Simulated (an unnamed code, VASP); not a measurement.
# Cross-check of Ca3Cd5F16 (random fluorite-type alloy of CaF2 and CdF2) between VASP and the unnamed code

Wanted: the spread between two codes on one cell, functional and k mesh. Of the first pair: The structure shown is the start of the unnamed-code relaxation below; VASP solves that cell, so the two are compared at the walk's first step.

Program: the unnamed code. Level of theory: plane waves, with VASP 6.6.1 beside it; LDA. Results are calculated unless marked as measured.

**1. Set-up**

The cell holds 96 atoms: 12 Ca, 64 F and 20 Cd. Its edges and angles: a = 10.835 Å, b = 10.835 Å, c = 10.835 Å, α = 90.0°, β = 90.0°, γ = 90.0°. It derives from CaF2 (fluorite-type), repeated 2×2×2. As first built, before any earlier steps moved the atoms or strained the cell (in the runner's words): fluorite-type CaF2, 2 x 2 x 2 conventional cells, 20 of 32 Ca sites given to Cd at random (x = 0.625), lattice by Vegard's rule (a = 5.417 A); every coordinate displaced by a Gaussian of 0.09 A.

**2. The unnamed code: relaxation, LDA**

The unnamed code runs on its default PAW (the set named soft_2) files.

The two programs are compared at the cell with which this relaxation starts, whose forces are those of its first step.

The input, input.yaml:

```yaml
crystal:
  lattice:
    - [10.8348, 0.0, 0.0]
    - [0.0, 10.8348, 0.0]
    - [0.0, 0.0, 10.8348]
  atoms:
    - { symbol: Ca, position: [0.99782, 0.99576, 0.99432] }
    - { symbol: F, position: [0.12146, 0.12204, 0.12146] }
    - { symbol: F, position: [0.36887, 0.37628, 0.37204] }
    - { symbol: Cd, position: [0.99101, 0.24029, 0.23872] }
    - { symbol: F, position: [0.14026, 0.37775, 0.38031] }
    - { symbol: F, position: [0.36469, 0.1243, 0.1468] }
    - { symbol: Ca, position: [0.25046, 0.00271, 0.24392] }
    - { symbol: F, position: [0.39048, 0.12812, 0.36241] }
    - { symbol: F, position: [0.1203, 0.38624, 0.12994] }
    - { symbol: Ca, position: [0.25602, 0.24724, 0.98736] }
    - { symbol: F, position: [0.36764, 0.36022, 0.12773] }
    - { symbol: F, position: [0.11477, 0.11485, 0.37954] }
    - { symbol: Cd, position: [0.0058, 0.01061, 0.50084] }
    - { symbol: F, position: [0.13189, 0.12792, 0.6275] }
    - { symbol: F, position: [0.36178, 0.36516, 0.88162] }
    - { symbol: Cd, position: [0.00691, 0.24077, 0.76366] }
    - { symbol: F, position: [0.11571, 0.36646, 0.87479] }
    - { symbol: F, position: [0.37135, 0.11471, 0.62486] }
    - { symbol: Ca, position: [0.24949, 0.01209, 0.75578] }
    - { symbol: F, position: [0.37978, 0.11984, 0.87974] }
    - { symbol: F, position: [0.13232, 0.37534, 0.62427] }
    - { symbol: Cd, position: [0.24365, 0.25468, 0.50405] }
    - { symbol: F, position: [0.36787, 0.37835, 0.62572] }
    - { symbol: F, position: [0.12787, 0.11568, 0.88748] }
    - { symbol: Cd, position: [0.99983, 0.50107, 0.99977] }
    - { symbol: F, position: [0.13431, 0.62656, 0.12432] }
    - { symbol: F, position: [0.36596, 0.87569, 0.38027] }
    - { symbol: Ca, position: [0.00976, 0.74146, 0.26114] }
    - { symbol: F, position: [0.12275, 0.87317, 0.35761] }
    - { symbol: F, position: [0.36543, 0.6116, 0.12313] }
[... 60 atom lines left out ...]
    - { symbol: Ca, position: [0.75948, 0.50501, 0.75306] }
    - { symbol: F, position: [0.86931, 0.62684, 0.88035] }
    - { symbol: F, position: [0.62566, 0.88562, 0.61244] }
    - { symbol: Ca, position: [0.75457, 0.7508, 0.49059] }
    - { symbol: F, position: [0.87036, 0.87526, 0.62238] }
    - { symbol: F, position: [0.62962, 0.61923, 0.87473] }
kpoints:
  mp_grid: { grid: [1, 1, 1] }
hamiltonian:
  xc: lda
scf:
  occupations: { method: fixed }
output:
  forces: true
relax:
  f_tol: 0.05
  max_steps: 150
  cell: {}
```

Started as:

```console
$ dft run input.yaml --threads 4 --pin off --max-ram 8192MiB --backend cpu --events-out ev --progress --plain --runs-dir out
```

Numbers of over 12 decimals in the logs are rounded to 6 here.

What it wrote:

```text
Engine: dft, aarch64-unknown-linux-gnu
Pseudopotentials: kind: paw
Pseudopotential: Ca, paw, valence charge 10, recommended cutoff 420 eV (normal), Ca.paw
Pseudopotential: F, paw, valence charge 7, recommended cutoff 420 eV (normal), F.paw
Pseudopotential: Cd, paw, valence charge 20, recommended cutoff 420 eV (normal), Cd.paw
Functional definition: SPW92
  exchange = slater_x
  correlation = pw_c
Crystal: 96 atoms, lattice volume = 1271.928 Å³
Basis set: ecut = 420 eV, 24837 PW (Γ)
Bands: 581, of which v1, the nominal top of the filled ones, is band 484 counted from 1 (483 counted from 0)
Symmetry: 1 space group operations
Space group: P1 (ITA 1), of the structure as read, at distance tolerance 1.1e-4 Å
k-points: 1
Non-local potential: Ca, projectors of the file, l = 0: 3, l = 1: 2, l = 2: 2
Non-local potential: F, projectors of the file, l = 0: 2, l = 1: 2, l = 2: 1
Non-local potential: Cd, projectors of the file, l = 0: 3, l = 1: 2, l = 2: 2, l = 3: 1
PAW form: soft (Blöchl's): semilocal exchange-correlation on the pseudo side does not see the compensation charge
PAW frozen core: Ca, regenerated for the run's functional, and the local potential with it (the file was generated under x = pbe(κ = 0.804, μ = 0.219515), c = pbe(β = 0.066725))
PAW frozen core: F, regenerated for the run's functional, and the local potential with it (the file was generated under x = pbe(κ = 0.804, μ = 0.219515), c = pbe(β = 0.066725))
PAW frozen core: Cd, regenerated for the run's functional, and the local potential with it (the file was generated under x = pbe(κ = 0.804, μ = 0.219515), c = pbe(β = 0.066725))
PAW one-centre angular grid: Ca, 110 points (default); XC on 64 Gauss nodes
PAW one-centre angular grid: F, 110 points (default); XC on 64 Gauss nodes
PAW one-centre angular grid: Cd, 590 points (default); XC on 64 Gauss nodes
Initial density: superposition of atomic densities (neutral atoms: chi_scale 0, normalization atom), corrected by the library's trained network
Initial wavefunctions: pseudopotential atomic-orbital guess
Functional: x = slater, c = lda
SCF iter   1: F=—  HF=-234519.132068 eV  |F-HF|=—  |Δ(HF+E_count)|=         —  Δρ=2.19e-2  dr2=4.36e0  ethr=1.77e-3  ⟨swp⟩=5.0  Hψ=1724  notcnv=0  defer=95
preconditioner: auto → Resta (q_TF=auto, 2.607 Å⁻¹)  ε∞=4.5  [insulator: Δε(μ)=2.799 eV  Ē_g=15.626 eV  n_scr=388 (ndim 8)  ℏωp=29.2 eV  f_vac=0.133  ε∞_Penn≈4.5]
SCF iter   2: F=—  HF=-234517.882963 eV  |F-HF|=—  |Δ(HF+E_count)|=    1.25e0  Δρ=5.44e-3  dr2=1.50e-1  ethr=4.50e-4  ⟨swp⟩=2.0  Hψ=1011  notcnv=0  defer=94
SCF iter   3: F=—  HF=-234517.843655 eV  |F-HF|=—  |Δ(HF+E_count)|=   3.93e-2  Δρ=2.36e-3  dr2=4.49e-2  ethr=1.55e-5  ⟨swp⟩=2.0  Hψ=721  notcnv=0  defer=95
SCF iter   4: F=—  HF=-234517.831524 eV  |F-HF|=—  |Δ(HF+E_count)|=   1.21e-2  Δρ=5.57e-4  dr2=3.08e-3  ethr=4.64e-6  ⟨swp⟩=2.0  Hψ=674  notcnv=0  defer=95
SCF iter   5: F=—  HF=-234517.831337 eV  |F-HF|=—  |Δ(HF+E_count)|=   1.86e-4  Δρ=2.30e-4  dr2=6.06e-4  ethr=3.18e-7  ⟨swp⟩=2.0  Hψ=881  notcnv=0  defer=93
SCF iter   6: F=—  HF=-234517.831424 eV  |F-HF|=—  |Δ(HF+E_count)|=   8.67e-5  Δρ=1.16e-4  dr2=1.57e-4  ethr=6.26e-8  ⟨swp⟩=2.0  Hψ=881  notcnv=0  defer=90
SCF iter   7: F=—  HF=-234517.831359 eV  |F-HF|=—  |Δ(HF+E_count)|=   6.53e-5  Δρ=2.98e-5  dr2=1.03e-5  ethr=1.62e-8  ⟨swp⟩=2.0  Hψ=881  notcnv=0  defer=90
SCF iter   8: F=—  HF=-234517.827541 eV  |F-HF|=—  |Δ(HF+E_count)|=   3.82e-3  Δρ=2.31e-5  dr2=4.14e-6  ethr=1.06e-9  ⟨swp⟩=2.0  Hψ=973  notcnv=0  defer=90
SCF iter   9: F=—  HF=-234517.827541 eV  |F-HF|=—  |Δ(HF+E_count)|=   4.84e-7  Δρ=3.80e-6  dr2=1.20e-7  ethr=4.28e-10  ⟨swp⟩=2.0  Hψ=883  notcnv=0  defer=90
SCF iter  10: F=-234517.827541 eV  HF=-234517.827541 eV  |F-HF|=1.95e-9  |Δ(HF+E_count)|=   1.11e-7  Δρ=1.43e-6  dr2=1.80e-8  ethr=1.03e-11  ⟨swp⟩=3.0  Hψ=1420  notcnv=0
SCF 1 converged in 10 iterations: F = -234517.827541 eV  dr2 = 1.80e-8
  greatest PAW one-centre occupation: 1.000 electrons in one spin orbital (limit 2), on the Cd atom at site 72 (counted from 0), in its partial waves of l = 0
relax step   1: F+E_penalty+E_count = -234517.82754071 eV  Δ(F+E_penalty+E_count) = +0.000e0 eV  max|allowed force component| = 2.702e0 eV/Å  Δτ_max = 0.0000 Å  P = -3.050 GPa  Ω = 1271.928 Å³  (10 SCF iters, dr2 threshold 1.00e-7 eV, accepted)
Crystal: 96 atoms, lattice volume = 1197.551 Å³
Basis set: ecut = 420 eV, 23429 PW (Γ)
Initial density: handed on by an earlier stage of this run
Initial wavefunctions: those handed on with the density
iter 1 solved again at ethr=6.82e-4 eV; its pass at ethr=3.10e-3 eV (dr2=6.60e0 eV) is discarded
SCF iter   1: F=—  HF=-234527.724610 eV  |F-HF|=—  |Δ(HF+E_count)|=         —  Δρ=2.72e-2  dr2=6.67e0  ethr=6.82e-4  ⟨swp⟩=1.0  Hψ=2179  notcnv=0  defer=93
[...]
atom  93  F      0.00075370    -0.00038102     0.00215514
  atom  94  Ca     0.00111974    -0.00328856    -0.00002802
  atom  95  F      0.00081589     0.00169119     0.00073829
  atom  96  F     -0.00035004     0.00212290    -0.00025126
  max |Σ_I F_I| component: 5.36e-5 eV/Å
--- Stress (GPa, compression-positive) ---
       -0.024749      -0.002015      -0.000616
       -0.002015      -0.026977       0.002404
       -0.000616       0.002404      -0.025078
  P = ⅓ Tr σ = -0.0256 GPa (-0.256 kbar)
--- Relaxed structure (5 steps of the walk, 5 accepted, 2 SCFs on fresh bases) ---
  F+E_penalty+E_count = -234526.39139347 eV   max|allowed force component| = 5.466e-3 eV/Å   (the final SCF, on the basis selected at the relaxed cell)
  cell:  # Å, volume = 1198.6284 Å³
    - [10.622262, -0.00474396, -0.000957897]
    - [-0.00474396, 10.622864, 0.00234529]
    - [-0.000957897, 0.00234529, 10.622484]
  atoms:
    - { symbol: Ca, position: [0.999882, 0.998690, 0.999651] }
    - { symbol: F, position: [0.124647, 0.123982, 0.125212] }
    - { symbol: F, position: [0.374005, 0.373522, 0.374450] }
    - { symbol: Cd, position: [0.999326, 0.249282, 0.249959] }
    - { symbol: F, position: [0.124508, 0.373767, 0.374537] }
    - { symbol: F, position: [0.375275, 0.123224, 0.124545] }
    - { symbol: Ca, position: [0.249922, -0.00145576, 0.249867] }
    - { symbol: F, position: [0.374473, 0.123868, 0.375159] }
    - { symbol: F, position: [0.124494, 0.373827, 0.124677] }
    - { symbol: Ca, position: [0.249854, 0.248748, 0.999737] }
    - { symbol: F, position: [0.374744, 0.373879, 0.124711] }
    - { symbol: F, position: [0.124309, 0.123905, 0.374752] }
    - { symbol: Cd, position: [-0.000431415, -0.000904593, 0.500014] }
    - { symbol: F, position: [0.124348, 0.124059, 0.624832] }
    - { symbol: F, position: [0.374575, 0.374214, 0.874433] }
    - { symbol: Cd, position: [-0.000508202, 0.249040, 0.749340] }
    - { symbol: F, position: [0.124535, 0.373775, 0.874379] }
    - { symbol: F, position: [0.374341, 0.123731, 0.624458] }
    - { symbol: Ca, position: [0.249766, -0.00130918, 0.749735] }
    - { symbol: F, position: [0.375107, 0.123341, 0.874968] }
    - { symbol: F, position: [0.124455, 0.373948, 0.624546] }
    - { symbol: Cd, position: [0.248661, 0.248901, 0.499637] }
    - { symbol: F, position: [0.373858, 0.373680, 0.624709] }
    - { symbol: F, position: [0.124734, 0.123796, 0.874437] }
    - { symbol: Cd, position: [0.999829, 0.498605, 0.999338] }
    - { symbol: F, position: [0.124852, 0.623569, 0.124379] }
    - { symbol: F, position: [0.374717, 0.873444, 0.375092] }
    - { symbol: Ca, position: [-0.000217794, 0.748765, 0.249568] }
    - { symbol: F, position: [0.124579, 0.873679, 0.375147] }
    - { symbol: F, position: [0.374754, 0.623297, 0.124575] }
    - { symbol: Cd, position: [0.249106, 0.498714, 0.249553] }
    - { symbol: F, position: [0.374163, 0.623824, 0.374666] }
    - { symbol: F, position: [0.125202, 0.873425, 0.124444] }
    - { symbol: Cd, position: [0.250253, 0.747648, 0.999133] }
    - { symbol: F, position: [0.375012, 0.873320, 0.124323] }
    - { symbol: F, position: [0.124823, 0.623596, 0.374787] }
    - { symbol: Cd, position: [0.000333065, 0.498489, 0.499399] }
[...]
- { symbol: Cd, position: [0.999871, 0.748467, 0.749571] }
[...]
- { symbol: Cd, position: [0.249099, 0.499120, 0.749519] }
[...]
- { symbol: Cd, position: [0.249339, 0.748497, 0.500367] }
[...]
- { symbol: Cd, position: [0.501032, -0.0020514, 0.999475] }
[...]
- { symbol: Ca, position: [0.499673, 0.248599, 0.249590] }
[...]
- { symbol: Cd, position: [0.749802, 0.999075, 0.249380] }
[...]
- { symbol: Cd, position: [0.750109, 0.248553, 0.999715] }
[...]
- { symbol: Cd, position: [0.499547, 0.998349, 0.500109] }
[...]
- { symbol: Ca, position: [0.499506, 0.248577, 0.749738] }
[...]
- { symbol: Cd, position: [0.749895, 0.998327, 0.749876] }
[...]
- { symbol: Ca, position: [0.749587, 0.248472, 0.499444] }
[...]
- { symbol: Cd, position: [0.499812, 0.499061, 0.999633] }
[...]
- { symbol: Ca, position: [0.499737, 0.748624, 0.249653] }
[...]
- { symbol: Cd, position: [0.750428, 0.498397, 0.248358] }
[...]
- { symbol: Cd, position: [0.749696, 0.748563, 0.999239] }
[...]
- { symbol: Ca, position: [0.499293, 0.498668, 0.499363] }
    - { symbol: F, position: [0.624321, 0.623991, 0.624757] }
    - { symbol: F, position: [0.874938, 0.873508, 0.874501] }
    - { symbol: Cd, position: [0.499360, 0.748964, 0.750140] }
    - { symbol: F, position: [0.625117, 0.873409, 0.874551] }
    - { symbol: F, position: [0.875098, 0.623544, 0.624205] }
    - { symbol: Ca, position: [0.749717, 0.498755, 0.749567] }
    - { symbol: F, position: [0.874832, 0.623831, 0.874443] }
    - { symbol: F, position: [0.624493, 0.873592, 0.624939] }
    - { symbol: Ca, position: [0.749733, 0.748745, 0.499450] }
    - { symbol: F, position: [0.874757, 0.873662, 0.624851] }
    - { symbol: F, position: [0.624485, 0.623792, 0.874566] }
```

It took 1.7 min on 4 threads of Arm Neoverse V2, shared host; peak memory 1.9 GiB.

**3. VASP: single point, LDA, start cell, pair 1**

The same cell, functional (in two slightly different forms) and mesh now go to VASP, with its own data sets.

Lines of VASP's logs that name or quote its potential files are left out.

The input, INCAR:

```
SYSTEM = Ca3Cd5F16
PREC = Accurate
ENCUT = 520
EDIFF = 1E-06
NELM = 120
ISMEAR = 0
SIGMA = 0.01
LREAL = Auto
ALGO = Normal
GGA = CA
NBANDS = 472
LORBIT = 11
LWAVE = .FALSE.
LCHARG = .FALSE.
ISIF = 2
LASPH = .TRUE.
GGA_COMPAT = .FALSE.
EFERMI = MIDGAP
NCORE = 2
```

The input, POSCAR:

```
Ca3Cd5F16
1.0
   10.8348000000      0.0000000000      0.0000000000
    0.0000000000     10.8348000000      0.0000000000
    0.0000000000      0.0000000000     10.8348000000
Ca F Cd
12 64 20
Direct
    0.9978218334      0.9957636505      0.9943238454
    0.2504614760      0.0027134788      0.2439177465
    0.2560176468      0.2472403736      0.9873555580
    0.2494923764      0.0120906708      0.7557776793
    0.0097556023      0.7414626943      0.2611400303
    0.4996400487      0.2405489718      0.2527965445
    0.5077620261      0.2395244951      0.7340975376
    0.7484586702      0.2602724554      0.4844205708
    0.5015782479      0.7496400487      0.2423487282
    0.4964835530      0.4868110164      0.5151271828
    0.7594787167      0.5050116292      0.7530642005
    0.7545686122      0.7508029682      0.4905858899
    0.1214604792      0.1220419389      0.1214604792
    0.3688669842      0.3762782885      0.3720419389
    0.1402610108      0.3777457821      0.3803115886
    0.3646860117      0.1243031713      0.1467955108
    0.3904825193      0.1281241924      0.3624063204
    0.1202975597      0.3862369402      0.1299424078
    0.3676394580      0.3602189242      0.1277273231
    0.1147690774      0.1148521431      0.3795363089
    0.1318898365      0.1279211430      0.6274965851
    0.3617787130      0.3651567172      0.8816221804
    0.1157104884      0.3664580795      0.8747923358
    0.3713497250      0.1147137003      0.6248569424
    0.3797762764      0.1198360837      0.8797393584
    0.1323236239      0.3753368775      0.6242662532
    0.3678701960      0.3783457009      0.6257245173
    0.1278657659      0.1156827999      0.8874829254
    0.1343079706      0.6265644036      0.1243216303
    0.3659596855      0.8756875992      0.3802654410
[... 60 atom lines left out ...]
    0.4961605198      0.9981079485      0.5035072175
    0.7470004061      0.9972865212      0.7483294569
    0.5032395614      0.5005906893      0.9920164655
    0.7404197586      0.4997877210      0.2461974379
    0.7483756045      0.7410104478      0.9951083546
    0.4911027430      0.7666408240      0.7560730240
```

The input, KPOINTS:

```
Automatic mesh
0
Gamma
1 1 1
0 0 0
```

The projector-augmented-wave data sets are Ca_sv, F and Cd (LDA family, release 64).

Started as:

```console
$ mpirun -np 8 vasp_gam
```

What it wrote:

```text
[banner, memory and clock lines left out]
running    8 mpi-ranks, on    1 nodes
[...]
LDA part: xc-table for (Slater(with rela. corr.)+CA(PZ))
 , standard interpolation
 POSCAR, INCAR and KPOINTS ok, starting setup
[...]
entering main loop
       N       E                     dE             d eps       ncg     rms          rms(c)
DAV:   1     0.121138825042E+05    0.12114E+05   -0.49395E+05   944   0.189E+03
DAV:   2     0.111460483954E+04   -0.10999E+05   -0.10243E+05  1032   0.569E+02
DAV:   3    -0.447684841013E+03   -0.15623E+04   -0.15356E+04   992   0.222E+02
DAV:   4    -0.527186269862E+03   -0.79501E+02   -0.79008E+02  1128   0.491E+01
[...]
DAV:  20    -0.473928855663E+03    0.19750E-04   -0.10173E-04  1200   0.309E-02    0.460E-02
DAV:  21    -0.473928853835E+03    0.18277E-05   -0.26296E-05  1240   0.135E-02    0.377E-02
DAV:  22    -0.473928852974E+03    0.86121E-06   -0.60574E-06   936   0.789E-03
   1 F= -.47392885E+03 E0= -.47392885E+03  d E =0.000000E+00
```

From OUTCAR (step 3):

```text
  Total      -16.6621128    -16.8111354    -18.9066279      2.3720125     -5.3369121     -1.3629119
  in kB      -20.9883335    -21.1760489    -23.8156238      2.9878918     -6.7226103     -1.7167841
  external PRESSURE =     -21.9933354 kB  Pullay stress =       0.0000000 kB

 POSITION                                       TOTAL-FORCE (eV/Angst)
 -----------------------------------------------------------------------------------
     10.81120     10.78890     10.77330         0.097294     -0.126656      0.418346
      2.71370      0.02940      2.64280        -0.858605     -0.561824      0.739654
      2.77390      2.67880     10.69780        -1.010739     -0.055036      2.053084
      2.70320      0.13100      8.18870        -0.143911     -1.314713     -0.575175
      0.10570      8.03360      2.82940        -2.833906      1.869719     -2.460613
      5.41350      2.60630      2.73900        -0.135531      1.764638     -0.740007
      5.50150      2.59520      7.95380        -0.849743     -0.162834      1.427146
      8.10940      2.82000      5.24860         0.531137     -0.755331      0.656787
      5.43450      8.12220      2.62580        -0.244406     -0.651760      1.183448
      5.37930      5.27450      5.58130         0.152247      1.615963     -1.469977
      8.22880      5.47170      8.15930        -0.087465     -0.553632     -0.525429
      8.17560      8.13480      5.31540        -0.464866     -0.191347      0.993413
      1.31600      1.32230      1.31600        -0.048073      0.524416      0.237774
[...]
-----------------------------------------------------------------------------------
    total drift:                               -0.011370      0.005400      0.005667

  FREE ENERGIE OF THE ION-ELECTRON SYSTEM (eV)
  ---------------------------------------------------
  free  energy   TOTEN  =      -473.9288529743 eV

  energy  without entropy=     -473.9288529743  energy(sigma->0) =     -473.92885297

[... 3 further parts left out ...]
[key lines of the parts left out:]
E-fermi :   0.5326
```

The run ends at a pressure of -2.20 GPa, with forces up to 4.2 eV/Å.

**4. Side by side**

Known differences besides the potentials themselves: the two LDA forms differ slightly; fixed occupations in the unnamed code, narrow Gaussian smearing in VASP; the data sets hold 968 valence electrons in the unnamed code (on its default PAW (the set named soft_2) files) and 808 in VASP; the cutoff is 420 eV in the unnamed code and 520 eV in VASP (PREC = Accurate, projectors in real space); VASP's log shows a relativistic correction to its local exchange, the unnamed code's none. Total energies have different zeros and are not compared.

Forces on 8 of the 96 atoms, those with the largest forces and the largest differences (eV/Å; atoms numbered as in POSCAR):

```
atom         unnamed x, y, z            VASP x, y, z
 Ca3   -0.957, -0.021, 1.981   -1.011, -0.055, 2.053
 Ca5   -2.702, 1.783, -2.294   -2.834, 1.870, -2.461
Ca10    0.137, 1.567, -1.414    0.152, 1.616, -1.470
 F17   -1.483, -0.816, 1.737   -1.540, -0.843, 1.780
 F36    1.943, -2.517, 1.976    2.036, -2.622, 2.075
 F61   -1.416, 1.344, -1.781   -1.519, 1.456, -1.888
Cd83  -1.691, -1.169, -0.082  -1.847, -1.287, -0.105
Cd96   1.048, -0.865, -1.442   1.219, -0.938, -1.514
```

The forces differ by 50 meV/Å r.m.s., which is 6.3 % of the r.m.s. force of 0.782 eV/Å (both taken over all components). VASP's last cycles still show a density residual of 4e-03, so its state may not be settled.

**5. The unnamed code: relaxation, LDA**

This run makes the geometry at which the two programs are then compared. The cell compared in this pair holds 1198.63 Å³, against 1271.93 Å³ for the pair before.

The structure compared here is the end of the unnamed-code relaxation.

This is the run of step 2 again, met here at its other cell.

(Part 1 of 2 ends here.)

[Lines on the potential files, build, host, timing and source positions are cut from VASP's logs without a mark.]

[Logs are printed without paths, hosts, clocks, repeated set-up lines and the standing remarks that a program may print on its own settings, such as how far it seeks lower states.]

[Hosts, paths, dates, database ids (printed as entryN), source tags and the programs' standing remarks are cut or masked in the printed files.]

[VASP runs that did not converge can be left out without a line of their own.]
